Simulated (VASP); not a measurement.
VASP input:

**POSCAR**
```
NiPt3
1
    3.8550400000     0.0000000000     0.0000000000
    0.0000000000     3.8550400000     0.0000000000
    0.0000000000     0.0000000000     3.8550400000
Ni Pt
1 3
Direct
  0.0000000000   0.0000000000   0.0000000000
  0.0000000000   0.5000000000   0.5000000000
  0.5000000000   0.0000000000   0.5000000000
  0.5000000000   0.5000000000   0.0000000000
```

File KPOINTS:
```
Automatic mesh
0
Gamma
6 6 6
0 0 0
```

INCAR:
```
SYSTEM = NiPt3
PREC = Accurate
ENCUT = 400
EDIFF = 1E-6
NELM = 100
ALGO = Normal
LREAL = .FALSE.
LASPH = .TRUE.
ISMEAR = 1
SIGMA = 0.1
GGA = PE
LMAXMIX = 6
ISPIN = 2
LORBIT = 10
LWAVE = .FALSE.
LCHARG = .FALSE.
ISIF = 2
NBANDS = 19
```

POTCAR, in this order: Ni Pt (PBE.64 set). Program: vasp_std. The INCAR's line for the spin-polarised start is left out here.

Output of the run:

### standard output
```
 POSCAR found type information on POSCAR NiPt
 POSCAR found :  2 types and       4 ions
 Reading from existing POTCAR
 Reading from existing POTCAR
 LDA part: xc-table for (Slater+PW92), standard interpolation

 -----------------------------------------------------------------------------
|                                                                             |
|     EEEEEEE  RRRRRR   RRRRRR   OOOOOOO  RRRRRR      ###     ###     ###     |
|     E        R     R  R     R  O     O  R     R     ###     ###     ###     |
|     E        R     R  R     R  O     O  R     R     ###     ###     ###     |
|     EEEEE    RRRRRR   RRRRRR   O     O  RRRRRR       #       #       #      |
|     E        R   R    R   R    O     O  R   R                               |
|     E        R    R   R    R   O     O  R    R      ###     ###     ###     |
|     EEEEEEE  R     R  R     R  OOOOOOO  R     R     ###     ###     ###     |
|                                                                             |
|     The number of bands is not sufficient to hold all electrons. I am       |
|     sorry, but this calculation does not make sense. If you want to         |
|     calculate only selected states, you need to set either EFERMI or        |
|     EREF. EREF specifies around which energy states are supposed to be      |
|     calculated.                                                             |
|     I found NBANDS = 19, NELECT = 40.                                       |
|                                                                             |
|       ---->  I REFUSE TO CONTINUE WITH THIS SICK JOB ... BYE!!! <----       |
|                                                                             |
 -----------------------------------------------------------------------------
```

**Question.** Read the log: what went wrong, and how is it fixed?

**Answer.** The cause: NBANDS is too small to hold all electrons. VASP stops with an error: The number of bands is not sufficient to hold all electrons. I am sorry, but this calculation does not make sense. If you want to calculate only selected states, you need to set either EFERMI or EREF. EREF specifies around which energy states are supposed to be calculated. I found NBANDS = 19, NELECT = 40. ----> I REFUSE TO CONTINUE WITH THIS SICK JOB ... BYE!!! <---- To mend it, remove NBANDS.

The mended run (PBE GGA, plane waves, VASP's PBE PAW potentials (set 64)) converges, and its OSZICAR ends with
```
   1 F= -.24005656E+02 E0= -.24004524E+02  d E =-.339537E-02  mag=     0.8946
```

The structure comes from a computed database's NiPt3 entry (Pm-3m); how it stands against other phases isn't given here. The cell was not relaxed at this level.
